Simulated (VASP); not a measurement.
A convergence study with VASP on I (space group Cmce): one setting is varied, all else stays as given below, so the limit is that of these other settings.

```yaml
crystal:
  lattice:
    - [2.39500, -3.63500, 0.00000]
    - [2.39500, 3.63500, 0.00000]
    - [0.00000, 0.00000, 9.79000]
  atoms:
    - { symbol: I, position: [0.84600, 0.84600, 0.88300] }
    - { symbol: I, position: [0.65400, 0.65400, 0.38300] }
    - { symbol: I, position: [0.34600, 0.34600, 0.61700] }
    - { symbol: I, position: [0.15400, 0.15400, 0.11700] }
```

All values below come from PBE GGA, VASP's PBE PAW potentials (set 64) (plane waves; VASP). The tightest run used: 550 eV cut-off, 10×10×5 Monkhorst-Pack mesh, Gaussian smearing of 0.050 eV, potentials I.

```csv
setting,E (eV/atom),pressure (GPa),largest force (eV/Å),irreducible k-points
1×1×1 mesh,0.5304,15.39,1.131,1
2×2×1 mesh,-1.6750,-0.77,0.811,2
3×3×2 mesh,-1.4779,1.11,0.394,4
```

Problem. These are the cheaper rows. Estimate the results at 10×10×5 mesh, and how far the last row shown lies from them.

Solution. 
```csv
quantity,tightest run,last row shown is off by
E (eV/atom),-1.4863,0.0084
pressure (GPa),1.01,0.09
largest force (eV/Å),0.463,-0.069
```

The structure is that of ordinary solid iodine (Cmce), built of I₂ molecules. The cell was not relaxed at this level.
